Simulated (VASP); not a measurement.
# Ti3W (Pm-3m) in VASP: single point with PBEsol

Aim: the single point of Ti3W with PBEsol.

All numbers are computed with VASP 6.6.1; they aren't measurements. Logs are shortened: lines on timing, memory, paths and dates and some standing lists are left out, and cuts for length are marked.

### 1 The cell of the first run

Symmetry: Pm-3m, No. 221, cubic system. Conventional cell: a = 4.016 Å, b = 4.016 Å, c = 4.016 Å, α = 90.00°, β = 90.00°, γ = 90.00°. Within 3.7 Å of W (site symmetry m-3m) lie 12 Ti at 2.84 Å. Ti (site symmetry 4/mmm) has 4 W at 2.84 Å and 8 Ti at 2.84 Å within 3.7 Å.

### 2 Single point, PBEsol

File INCAR:

```
PREC = Accurate ; ENCUT = 500
EDIFF = 1E-6 ; ISMEAR = 0
SIGMA = 0.1 ; LREAL = F
LASPH = T ; NELM = 120
ALGO = Normal ; ISIF = 2
LWAVE = F ; LCHARG = T
GGA = PS ; LELF = T
LVHAR = T ; NBANDS = 33
GGA_COMPAT = F
```

File KPOINTS:

```
regular mesh
0
Gamma
  7 7 7
```

File POSCAR:

```
Ti3W
1.0
    4.0163374862      0.0000000000      0.0000000000
    0.0000000000      4.0163374862      0.0000000000
    0.0000000000      0.0000000000      4.0163374862
W Ti
1 3
Direct
    0.0000000000      0.0000000000      0.0000000000
    0.0000000000      0.5000000000      0.5000000000
    0.5000000000      0.0000000000      0.5000000000
    0.5000000000      0.5000000000      0.0000000000
```

Potentials or basis: VASP PAW PBE potentials, release 64 (W_sv, Ti_sv).

Command:

```sh
> cat potpaw_PBE.64/W_sv/POTCAR potpaw_PBE.64/Ti_sv/POTCAR > POTCAR
> mpirun -np 1 vasp_std > vasp.out
```

OUTCAR:

```text
PREC = Accurate
   ENCUT = 500
   EDIFF = 1E-6
   ISMEAR = 0
   LREAL = F
   LASPH = T
   NELM = 120
   ISIF = 2
   GGA = PS

 ion  position               nearest neighbor table
   1  0.000  0.000  0.000-   2 2.84   3 2.84   4 2.84   2 2.84   3 2.84   2 2.84   4 2.84   2 2.84
                             3 2.84   4 2.84   3 2.84   4 2.84
   2  0.000  0.500  0.500-   1 2.84   3 2.84   4 2.84   1 2.84   4 2.84   1 2.84   3 2.84   1 2.84
                             3 2.84   4 2.84   4 2.84   3 2.84
   3  0.500  0.000  0.500-   1 2.84   2 2.84   4 2.84   1 2.84   4 2.84   2 2.84   4 2.84   4 2.84
                             1 2.84   2 2.84   1 2.84   2 2.84
   4  0.500  0.500  0.000-   1 2.84   2 2.84   3 2.84   2 2.84   3 2.84   1 2.84   3 2.84   3 2.84
                             1 2.84   2 2.84   2 2.84   1 2.84

  LATTYP: Found a simple cubic cell.
 ALAT       =     4.0163374862

  Lattice vectors:

 A1 = (   4.0163374862,   0.0000000000,   0.0000000000)
 A2 = (   0.0000000000,   4.0163374862,   0.0000000000)
 A3 = (   0.0000000000,   0.0000000000,   4.0163374862)

Analysis of symmetry for initial positions (statically):
=====================================================================
 Subroutine PRICEL returns:
 Original cell was already a primitive cell.

 Routine SETGRP: Setting up the symmetry group for a
 simple cubic supercell.

 Subroutine GETGRP returns: Found 48 space group operations
 (whereof 48 operations were pure point group operations)
 out of a pool of 48 trial point group operations.

The static configuration has the point symmetry O_h .

Analysis of symmetry for dynamics (positions and initial velocities):
=====================================================================
 Subroutine PRICEL returns:
 Original cell was already a primitive cell.

 Routine SETGRP: Setting up the symmetry group for a
 simple cubic supercell.

 Subroutine GETGRP returns: Found 48 space group operations
 (whereof 48 operations were pure point group operations)
 out of a pool of 48 trial point group operations.

The dynamic configuration has the point symmetry O_h .

 Subroutine INISYM returns: Found 48 space group operations
 (whereof 48 operations are pure point group operations),
 and found     1 'primitive' translations

----------------------------------------------------------------------------------------

                                     Primitive cell

  volume of cell :      64.7874

  direct lattice vectors                    reciprocal lattice vectors
     4.016337486  0.000000000  0.000000000     0.248983061  0.000000000  0.000000000
     0.000000000  4.016337486  0.000000000     0.000000000  0.248983061  0.000000000
     0.000000000  0.000000000  4.016337486     0.000000000  0.000000000  0.248983061

  length of vectors
     4.016337486  4.016337486  4.016337486     0.248983061  0.248983061  0.248983061

  position of ions in fractional coordinates (direct lattice)
     0.000000000  0.000000000  0.000000000
     0.000000000  0.500000000  0.500000000
     0.500000000  0.000000000  0.500000000
     0.500000000  0.500000000  0.000000000

  ion indices of the primitive-cell ions
   primitive index   ion index
                 1           1
                 2           2
                 3           3
                 4           4

----------------------------------------------------------------------------------------

 KPOINTS: regular mesh

Automatic generation of k-mesh.
 Grid dimensions read from file:
 generate k-points for:    7    7    7

 Generating k-lattice:

  Cartesian coordinates                     Fractional coordinates (reciprocal lattice)
     0.035569009  0.000000000  0.000000000     0.142857143  0.000000000  0.000000000
     0.000000000  0.035569009  0.000000000     0.000000000  0.142857143  0.000000000
     0.000000000  0.000000000  0.035569009     0.000000000  0.000000000  0.142857143

  Length of vectors
     0.035569009  0.035569009  0.035569009

  Shift w.r.t. Gamma in fractional coordinates (k-lattice)
     0.000000000  0.000000000  0.000000000

 Subroutine IBZKPT returns following result:
 ===========================================

 Found     20 irreducible k-points:

 Following reciprocal coordinates:
            Coordinates               Weight
  0.000000  0.000000  0.000000      1.000000
  0.142857  0.000000  0.000000      6.000000
  0.285714  0.000000  0.000000      6.000000
  0.428571  0.000000  0.000000      6.000000
  0.142857  0.142857  0.000000     12.000000
  0.285714  0.142857  0.000000     24.000000
[... 12 lines left out ...]
  0.428571  0.428571  0.285714     24.000000
  0.428571  0.428571  0.428571      8.000000
   k-points           NKPTS =     20   k-points in BZ     NKDIM =     20   number of bands    NBANDS=     33
   number of dos      NEDOS =    301   number of ions     NIONS =      4
   total plane-waves  NPLWV =  27000
   dimension x,y,z NGX =    30 NGY =   30 NGZ =   30
   dimension x,y,z NGXF=    60 NGYF=   60 NGZF=   60
   ions per type =               1   3
   NGX,Y,Z   is equivalent  to a cutoff of  12.42, 12.42, 12.42 a.u.
   NGXF,Y,Z  is equivalent  to a cutoff of  24.84, 24.84, 24.84 a.u.
 SYSTEM =  unknown system
   PREC   = accura    normal or accurate (medium, high low for compatibility)
   ISTART =      0    job   : 0-new  1-cont  2-samecut
   ICHARG =      2    charge: 1-file 2-atom 10-const
   ISPIN  =      1    spin polarized calculation?
   LNONCOLLINEAR =      F non collinear calculations
   LSORBIT =      F    spin-orbit coupling
   LASPH  =      T    aspherical Exc in radial PAW
   ENCUT  =  500.0 eV  36.75 Ry    6.06 a.u.   7.32  7.32  7.32*2*pi/ulx,y,z
   NELM   =    120;   NELMIN=  2; NELMDL= -5     # of ELM steps
   EDIFF  = 0.1E-05   stopping-criterion for ELM
   LREAL  =      F    real-space projection
   EDIFFG = 0.1E-04   stopping-criterion for IOM
   NSW    =      0    number of steps for IOM
   IBRION =     -1    ionic relax: 0-MD 1-quasi-New 2-CG
   NFREE  =      0    steps in history (QN), initial steepest desc. (CG)
   ISIF   =      2    stress and relaxation
   ISYM   =      2    0-nonsym 1-usesym 2-fastsym
   POTIM  = 0.5000    time-step for ionic-motion
   TEBEG  =    0.0;   TEEND  =   0.0 temperature during run
   PSTRESS=    0.0 pullay stress
   NELECT =      50.0000    total number of electrons
   NUPDOWN=      -1.0000    fix difference up-down
   EMIN   =  10.00;   EMAX   =-10.00  energy-range for DOS
   EFERMI =   0.00;   METHOD = LEGACY
   ISMEAR =     0;   SIGMA  =   0.10  broadening in eV -4-tet -1-fermi 0-gaus
   EFERMI_NEDOS =   21; number of points for ismear=-14 and -15
   IALGO  =     38    algorithm
   IMIX   =      4    mixing-type and parameters
     AMIX     =   0.40;   BMIX     =  1.00
     AMIX_MAG =   1.60;   BMIX_MAG =  1.00
  volume/ion in A,a.u.               =      16.20       109.30
  Fermi-wavevector in a.u.,A,eV,Ry     =   1.501647  2.837702 30.680388  2.254945
  Thomas-Fermi vector in A             =   2.612991
   LORBIT       =      0    0 simple, 1 ext, 2 COOP (PROOUT), +10 PAW based schemes
   GGA     = PS    functional components
   LHFCALC =     F    Hartree Fock is set to
   AEXX    =    0.0000 exact exchange contribution
   IVDW    =     0    specifies the selected vdW correction
   LEPSILON=     F    determine dielectric tensor
   LRPA    =     F    only Hartree local field effects (RPA)
 non-spin polarized calculation
 Gauss-broadening in eV      SIGMA  =   0.10
  energy-cutoff  :      500.00
  volume of cell :       64.79
 maximum number of plane-waves:      1663
 NGX is ok and might be reduce to    30
   NGX = 15   NGY = 15   NGZ = 15

 number of electron      49.9999986 magnetization

 Free energy of the ion-electron system (eV)
  ---------------------------------------------------
  ext. energy  EPLUGINS =         0.00000000
  ---------------------------------------------------
  free energy    TOTEN  =       -38.23680630 eV

  energy without entropy =      -38.20257973  energy(sigma->0) =      -38.21969301

 E-fermi :   9.2509     XC(G=0): -12.4048

 val. band max:        9.2486183299   @ k =   0.4286   0.2857   0.1429
 cond. band min:       9.2936095574   @ k =   0.4286   0.2857   0.2857
 fundamental gap:      0.0449912274
 Fermi energy:         9.2508849783

 k-point     1 :       0.0000    0.0000    0.0000
  band No.  band energies     occupation
      1     -64.1717      2.00000
      2     -47.1261      2.00000
      3     -46.9621      2.00000
      4     -46.9621      2.00000
      5     -28.4056      2.00000
      6     -28.4056      2.00000
[... 25 lines left out ...]
     32      13.0742      0.00000
     33      13.4406      0.00000

 k-point     2 :       0.1429    0.0000    0.0000
  band No.  band energies     occupation
      1     -64.1717      2.00000
      2     -47.1191      2.00000
      3     -46.9694      2.00000
      4     -46.9620      2.00000
      5     -28.4046      2.00000
      6     -28.4038      2.00000
[... 25 lines left out ...]
     32      12.8475      0.00000
     33      13.1340      0.00000

 k-point     3 :       0.2857    0.0000    0.0000
  band No.  band energies     occupation
      1     -64.1715      2.00000
      2     -47.1000      2.00000
      3     -46.9889      2.00000
      4     -46.9618      2.00000
      5     -28.4023      2.00000
      6     -28.3999      2.00000
[... 25 lines left out ...]
     32      12.1880      0.00000
     33      12.2611      0.00000

 k-point     4 :       0.4286    0.0000    0.0000
  band No.  band energies     occupation
      1     -64.1715      2.00000
      2     -47.0773      2.00000
      3     -47.0119      2.00000
      4     -46.9615      2.00000
      5     -28.4005      2.00000
      6     -28.3967      2.00000
[... 529 lines left out ...]
     32      10.6713      0.00000
     33      12.4312      0.00000

 k-point    19 :       0.4286    0.4286    0.2857
  band No.  band energies     occupation
      1     -64.1711      2.00000
      2     -47.0284      2.00000
      3     -47.0133      2.00000
      4     -47.0065      2.00000
      5     -28.4212      2.00000
      6     -28.4204      2.00000
[... 25 lines left out ...]
     32      10.3393      0.00000
     33      12.5969      0.00000

 k-point    20 :       0.4286    0.4286    0.4286
  band No.  band energies     occupation
      1     -64.1710      2.00000
      2     -47.0213      2.00000
      3     -47.0130      2.00000
      4     -47.0130      2.00000
      5     -28.4257      2.00000
      6     -28.4257      2.00000
[... 25 lines left out ...]
     32      10.0735      0.00000
     33      13.0817      0.00000

------------------------ aborting loop because EDIFF is reached ----------------------------------------

  FORCE on cell =-STRESS in cart. coord.  units (eV):
  Direction    XX          YY          ZZ          XY          YZ          ZX
  --------------------------------------------------------------------------------------
  -------------------------------------------------------------------------------------
  Total       -0.0872555     -0.0872555     -0.0872555      0.0000000      0.0000000     -0.0000000
  in kB       -2.1578077     -2.1578077     -2.1578077      0.0000000      0.0000000     -0.0000000
  external PRESSURE =      -2.1578077 kB  Pullay stress =       0.0000000 kB

 VOLUME and BASIS-vectors are now :
 -----------------------------------------------------------------------------
  energy-cutoff  :      500.00
  volume of cell :       64.79
      direct lattice vectors                 reciprocal lattice vectors
     4.016337486  0.000000000  0.000000000     0.248983061  0.000000000  0.000000000
     0.000000000  4.016337486  0.000000000     0.000000000  0.248983061  0.000000000
     0.000000000  0.000000000  4.016337486     0.000000000  0.000000000  0.248983061

 POSITION                                       TOTAL-FORCE (eV/Angst)
 -----------------------------------------------------------------------------------
      0.00000      0.00000      0.00000         0.000000      0.000000      0.000000
      0.00000      2.00817      2.00817         0.000000      0.000000      0.000000
      2.00817      0.00000      2.00817         0.000000      0.000000      0.000000
      2.00817      2.00817      0.00000         0.000000      0.000000      0.000000
 -----------------------------------------------------------------------------------
    total drift:                                0.000000      0.000000     -0.000000

  FREE ENERGIE OF THE ION-ELECTRON SYSTEM (eV)
  ---------------------------------------------------
  free  energy   TOTEN  =       -38.2368062952 eV

  energy  without entropy=      -38.2025797326  energy(sigma->0) =      -38.21969301
```

Wall time 42 s (1 thread of Intel Xeon 8481C, shared host); peak memory 0.18 GiB.

What came out:

```
Free energy            : -38.2368 eV
Pressure               : -0.2 GPa
Band gap on the k mesh : zero (bands 25 and 26 overlap by 1.21 eV)
```

Caveat: the PAW data sets were made with another functional, which shifts forces and pressure a little; spin-orbit coupling is left out, which moves the levels of the heavy elements.

The gap in the log of VASP goes by the Fermi energy; the results here count the filled bands.